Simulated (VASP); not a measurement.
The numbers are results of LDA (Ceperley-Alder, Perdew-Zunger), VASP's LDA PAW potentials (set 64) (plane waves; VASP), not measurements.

The input files of a VASP run:

### POSCAR
```
FeCo
1
    2.8086520000     0.0000000000     0.0000000000
    0.0000000000     2.8086520000     0.0000000000
    0.0000000000     0.0000000000     2.8086520000
Fe Co
1 1
Direct
  0.0000000000   0.0000000000   0.0000000000
  0.5000000000   0.5000000000   0.5000000000
```

### INCAR
```
SYSTEM = FeCo
PREC = Accurate; ENCUT = 300; LREAL = .False.
LASPH = .True.
EDIFF = 1E-6; NELM = 100; ALGO = Normal
LMAXMIX = 4
ISMEAR = -1; SIGMA = 0.1
ISPIN = 2
ISIF = 2
LWAVE = .False.; LCHARG = .False.; LORBIT = 11
```

File KPOINTS:
```
kpoints
0
Gamma
  9 9 9
0 0 0
```

POTCAR, in this order: Fe Co (LDA.64 set). Program: vasp_std. The INCAR's line for the spin-polarised start is left out here.

At this cut-off the stress carries a Pulay error, which pulls relaxed volumes low. Gaps are read on the run's mesh, which can miss a band edge. The run has a spin-polarised start.

**Question.** Estimate the energy per atom (σ→0), cell moment, pressure, band gap (on the k-mesh).

**Answer.** 
The energy per atom (σ→0) comes out as -8.632 eV/atom and the cell moment comes out as 4.29 μB. The band gap (on the k-mesh) is none (metal, semimetal or under 0.01 eV) and the pressure is -11.88 GPa.

### OSZICAR
```
...
DAV:   7    -0.179283968897E+02   -0.36282E+00   -0.41642E+00  2888   0.430E+01    0.129E+01
DAV:   8    -0.173283982728E+02    0.60000E+00   -0.29864E+00  2880   0.328E+01    0.422E+00
DAV:   9    -0.173065479517E+02    0.21850E-01   -0.70113E-02  3288   0.439E+00    0.172E+00
DAV:  10    -0.172925444704E+02    0.14003E-01   -0.52475E-03  3080   0.124E+00    0.384E-01
DAV:  11    -0.172917067404E+02    0.83773E-03   -0.73327E-04  3072   0.457E-01    0.753E-02
DAV:  12    -0.172916853541E+02    0.21386E-04   -0.44441E-05  2640   0.955E-02    0.384E-02
DAV:  13    -0.172916852891E+02    0.65047E-07   -0.84571E-06  2792   0.535E-02
   1 F= -.17291685E+02 E0= -.17263746E+02  d E =-.558790E-01  mag=     4.2942
```

The structure comes from a computed database's FeCo entry; how it stands against other phases isn't given here. The cell was not relaxed at this level. The run is one of a series of settings (KPOINTS 9×9×9 Γ-centred mesh against the base run), some of them coarse on purpose.
